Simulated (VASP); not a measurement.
Calculation: exact exchange on PBE orbitals, VASP's PBE PAW potentials (set 64) (plane waves; VASP).

VASP input:

**POSCAR**
```
Li
1
   -1.7450000000     1.7450000000     1.7450000000
    1.7450000000    -1.7450000000     1.7450000000
    1.7450000000     1.7450000000    -1.7450000000
Li
1
Direct
  0.0000000000   0.0000000000   0.0000000000
```

File KPOINTS:
```
Automatic mesh
0
Gamma
8 8 8
0 0 0
```

**INCAR**
```
# general
SYSTEM   = Li
PREC     = Normal
ENCUT    = 500
LREAL    = F
LASPH    = T
ISYM     = 3

# electronic loop
EDIFF    = 1E-8
NELM     = 1
ALGO     = Eigenval

# smearing
ISMEAR   = -1
SIGMA    = 0.1

# functional
GGA      = PE
AGGAC    = 0.0
ALDAC    = 0.0
LHFCALC  = T
AEXX     = 1.0
PRECFOCK = Normal

# output
LWAVE    = F
LCHARG   = F
```

POTCAR, in this order: Li_sv_GW (PBE.64 set). Program: vasp_std. Read from the step before: WAVECAR.

The resulting files:

**OSZICAR**
```
       N       E                     dE             d eps       ncg     rms          rms(c)
EIG:   1    -0.423737515778E+01   -0.42374E+01    0.00000E+00     0   0.000E+00
   1 F= -.42373752E+01 E0= -.42265487E+01  d E =-.216529E-01
```

OUTCAR:
```
------------------------ aborting loop because EDIFF is reached ----------------------------------------
  volume of cell :       21.25
      direct lattice vectors                 reciprocal lattice vectors
    -1.745000000  1.745000000  1.745000000     0.000000000  0.286532951  0.286532951
     1.745000000 -1.745000000  1.745000000     0.286532951  0.000000000  0.286532951
     1.745000000  1.745000000 -1.745000000     0.286532951  0.286532951  0.000000000
 POSITION                                       TOTAL-FORCE (eV/Angst)
 -----------------------------------------------------------------------------------
      0.00000      0.00000      0.00000         0.000000     -0.000000      0.000000
 -----------------------------------------------------------------------------------
    total drift:                               -0.000000      0.000000     -0.000000
  FREE ENERGIE OF THE ION-ELECTRON SYSTEM (eV)
  ---------------------------------------------------
  free  energy   TOTEN  =        -4.2373751578 eV

  energy  without entropy=       -4.2157222206  energy(sigma->0) =       -4.22654869

  exchange ACFDT corr.  =        -0.10298746  see jH, gK, PRB 81, 115126
```
(Selected blocks of OUTCAR.)

**OUTCAR**
```
 val. band max:        0.9610900991   @ k =   0.2500   0.2500   0.0000

 cond. band min:       1.8904688118   @ k =   0.3750   0.1250   0.0000


 Fermi energy:         0.0916839402

 k-point     1 :       0.0000    0.0000    0.0000
  band No.  band energies     occupation
      1     -62.2707      2.00000
      2      -7.1308      2.00000
      3      20.3411      0.00000
      4      20.3411      0.00000
      5      20.3411      0.00000

 k-point     2 :       0.1250    0.0000    0.0000
  band No.  band energies     occupation
      1     -62.2665      2.00000
      2      -6.5613      2.00000
      3      18.0552      0.00000
      4      19.0239      0.00000
      5      19.7547      0.00000

 k-point     3 :       0.2500    0.0000    0.0000
  band No.  band energies     occupation
      1     -62.2585      2.00000
      2      -4.7929      2.00000
      3      13.6969      0.00000
      4      17.2981      0.00000
      5      18.5272      0.00000

 k-point     4 :       0.3750    0.0000    0.0000
  band No.  band energies     occupation
      1     -62.2512      2.00000
      2      -1.5851      1.99986
      3       9.5901      0.00000
      4      16.1797      0.00000
      5      17.5655      0.00000

 k-point     5 :       0.5000    0.0000    0.0000
  band No.  band energies     occupation
      1     -62.2478      2.00000
      2       2.8046      0.16953
      3       6.8540      0.00000
      4      15.8009      0.00000
      5      17.2227      0.00000

 k-point     6 :       0.1250    0.1250    0.0000
  band No.  band energies     occupation
      1     -62.2610      2.00000
      2      -5.3929      2.00000
      3      15.7484      0.00000
      4      16.3833      0.00000
      5      18.2237      0.00000

 k-point     7 :       0.2500    0.1250    0.0000
  band No.  band energies     occupation
      1     -62.2536      2.00000
      2      -2.8922      2.00000
      3      11.7015      0.00000
...
```

This step gives the energy with exact exchange only, without correlation. The occupations are kept from the PBE orbitals, so the printed band edges and Fermi energy do not show a real gap: Li is a metal.

The compound is Li in the bcc structure. The cell was not relaxed at this level. The k-mesh is coarse (spacing up to 0.32 per Å, 2π included), so the numbers may not be converged in it.
